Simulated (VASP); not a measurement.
```
CELL_PARAMETERS angstrom
      2.07092    -3.58694     0.00000
      2.07092     3.58694     0.00000
      0.00000     0.00000     5.73252
ATOMIC_POSITIONS crystal
  Mn 0.00000 0.00000 0.50000
  Mn 0.00000 0.00000 0.00000
  Sb 0.33333 0.66667 0.25000
  Sb 0.66667 0.33333 0.75000
```
Starting moments (μB, in the order of the record's atoms Mn Mn Sb Sb): 3.8 3.8 -0.2 -0.2.

The numbers are results of r2SCAN meta-GGA, VASP's PBE PAW potentials (set 64) (plane waves; VASP), not measurements. Settings: 400 eV cut-off, 10×10×6 Γ-centred mesh, tetrahedra with Blöchl corrections, potentials Mn_pv Sb.

Problem. Give the spin-up energies of bands 12 to 25 at the high-symmetry points, in eV from the Fermi level.

Solution. 
```csv
band,Γ,M,K,A,L,H
12,-4.28,-4.28,-4.01,-4.12,-4.06,-4.86
13,-3.89,-3.51,-4.01,-3.97,-3.85,-3.92
14,-3.89,-3.36,-3.76,-3.97,-3.85,-3.92
15,-3.55,-3.35,-3.32,-3.52,-3.40,-3.51
16,-3.55,-3.29,-3.32,-3.52,-3.40,-3.51
17,-2.85,-3.09,-2.95,-3.52,-3.21,-3.30
18,-2.85,-3.00,-2.95,-3.52,-3.21,-3.30
19,-1.46,-2.86,-2.82,-0.83,-3.17,-2.62
20,0.36,-2.83,-2.36,-0.83,-3.17,-2.62
21,0.36,-2.51,-1.16,1.50,-0.26,-2.53
22,1.98,-1.55,-1.16,1.50,-0.26,-2.53
23,1.98,0.23,-0.29,1.50,0.93,2.97
24,2.80,2.93,-0.29,1.50,0.93,2.97
25,3.11,3.38,1.94,4.60,4.07,5.78
```

Problem. Give the spin-down energies of bands 12 to 25 at the high-symmetry points, in eV from the Fermi level.

Solution. 
```tsv
band	Γ	M	K	A	L	H
12	-0.69	-2.58	-2.63	-1.77	-2.31	-4.55
13	0.29	-2.52	-2.63	-1.77	-1.74	-1.27
14	0.29	-2.16	-2.48	-1.77	-1.74	-1.27
15	0.46	-0.82	0.24	1.08	0.72	0.95
16	0.46	1.10	1.16	1.08	0.72	0.95
17	0.78	1.30	1.24	1.08	1.48	1.32
18	0.78	1.38	1.24	1.08	1.48	1.32
19	2.17	1.43	1.80	1.15	1.51	1.64
20	2.17	2.10	1.80	1.15	1.51	1.64
21	2.41	2.28	2.29	3.37	2.41	2.08
22	3.29	2.41	2.29	3.37	2.41	2.08
23	3.34	3.68	2.81	3.37	3.36	4.52
24	4.36	4.76	2.81	3.37	3.36	4.52
25	4.36	4.89	4.55	5.81	5.01	6.60
```

It has no gap at this level: it comes out as a metal or semimetal.

The compound is MnSb in the NiAs type structure. It was relaxed first.
